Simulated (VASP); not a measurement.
Calculation: PBEsol GGA, VASP's PBE PAW potentials (set 64) (plane waves; VASP).

Input for VASP

INCAR:
```
SYSTEM = Sb
PREC = Accurate; ENCUT = 500; LREAL = .FALSE.
LASPH = .TRUE.
EDIFF = 1E-6; NELM = 100; ALGO = Normal
LMAXMIX = 4
ISMEAR = 1; SIGMA = 0.1
GGA = PS
IBRION = 2; NSW = 40; ISIF = 3
EDIFFG = -0.02; PSTRESS = 300
LWAVE = .FALSE.; LCHARG = .FALSE.
```

File KPOINTS:
```
K-points
0
Gamma
 11 11 11
```

File POSCAR:
```
Sb
1.0
  3.5382525118  -2.0172666868  -0.0550406919
  3.5382525118   2.0172666868  -0.0550406919
  2.4397264403   0.0000000000   3.2617987430
Sb
2
Cart
  2.3810595995  -0.0000000000   0.7885923007
  7.1351718644  -0.0000000000   2.3631250585
```

POTCAR, in this order: Sb (PBE.64 set). Program: vasp_std.

Energy and stress use the plane-wave basis of the starting cell. Unless said otherwise, spin-orbit coupling is left out, though it shifts the bands of the heavy elements here.

Problem. Predict the energy per atom (σ→0), volume per atom, band gap (on the k-mesh).

Solution. 
The energy per atom (σ→0) is -4.057 eV/atom. The band gap (on the k-mesh) is none (metal, semimetal or under 0.01 eV) and the volume per atom is 22.18 Å^3/atom.

File OSZICAR:
```
...
DAV:   3    -0.811663191602E+01    0.50613E-05   -0.13333E-05  3252   0.247E-02    0.464E-03
DAV:   4    -0.811663196947E+01   -0.53445E-07   -0.23155E-07  1569   0.456E-03
   9 F= 0.19284903E+00 E0= 0.19286648E+00  d E =-.286790E-03
       N       E                     dE             d eps       ncg     rms          rms(c)
DAV:   1    -0.811343169431E+01    0.32002E-02   -0.14449E-03  3144   0.220E-01    0.147E-02
DAV:   2    -0.811343354088E+01   -0.18466E-05   -0.32676E-05  2878   0.478E-02    0.873E-03
DAV:   3    -0.811343303914E+01    0.50173E-06   -0.20799E-06  2996   0.970E-03
  10 F= 0.19283401E+00 E0= 0.19287063E+00  d E =-.301809E-03
```

The crystal is antimony started in the A7 structure, which isn't its stable phase at 30 GPa: real antimony has turned into other, denser phases by then. In the relaxed cell the atoms sit almost at x = 0.25, so the short and long bonds of A7 have become nearly equal. This run relaxes it under an external pressure of 30 GPa. Symmetry was kept, so distortions that lower it aren't found.
